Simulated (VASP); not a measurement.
VASP runs on TiSe2 (space group P-3m1) share one base input (PBE GGA, plane waves, VASP's PBE PAW potentials (set 64)) and change the settings named in each case.

INCAR:
```
SYSTEM = TiSe2
PREC = Accurate
ENCUT = 300
EDIFF = 1E-6
NELM = 100
ALGO = Normal
LREAL = .FALSE.
LASPH = .TRUE.
ISMEAR = 0
SIGMA = 0.1
GGA = PE
LMAXMIX = 4
LWAVE = .FALSE.
LCHARG = .FALSE.
ISIF = 2
```

### POSCAR
```
TiSe2
1
    3.5498130000     0.0000000000     0.0000000000
   -1.7749060000     3.0742280000     0.0000000000
    0.0000000000     0.0000000000     6.3355700000
Ti Se
1 2
Direct
  0.0000000000   0.0000000000   0.0000000000
  0.3333330000   0.6666670000   0.2399300000
  0.6666670000   0.3333330000   0.7600700000
```

KPOINTS:
```
kpoints
0
G
  11 11 5
```

POTCAR, in this order: Ti_sv Se (PBE.64 set). Program: vasp_std.

```tsv
change	E (eV/atom)	P (GPa)	−TS (eV)
base run	-6.0631	1.17	-0.0031
GGA = PS	-6.4694	-2.21	-0.0037
GGA_COMPAT = .FALSE., LNONCOLLINEAR = .TRUE., LSORBIT = .TRUE., MAGMOM = 0.0 0.0 0.0 0.0 0.0 0.0 0.0 0.0 0.0, program vasp_ncl	-6.0790	1.13	-0.0036
KPOINTS 6×6×3 Γ-centred mesh	(withheld)	(withheld)	(withheld)
LDAU = .TRUE., LDAUJ = 0 0, LDAUL = 2 -1, LDAUTYPE = 2, LDAUU = 8.0 0	-4.3353	7.39	0.0000
```

Fill in the missing entries.

- KPOINTS 6×6×3 Γ-centred mesh, E (eV/atom): -6.0582
- KPOINTS 6×6×3 Γ-centred mesh, P (GPa): 1.12
- KPOINTS 6×6×3 Γ-centred mesh, −TS (eV): -0.0061

Energies of different potentials or functionals have different zeros.

The structure comes from a computed database's TiSe2 entry; how it stands against other phases isn't given here. The cell was not relaxed at this level.
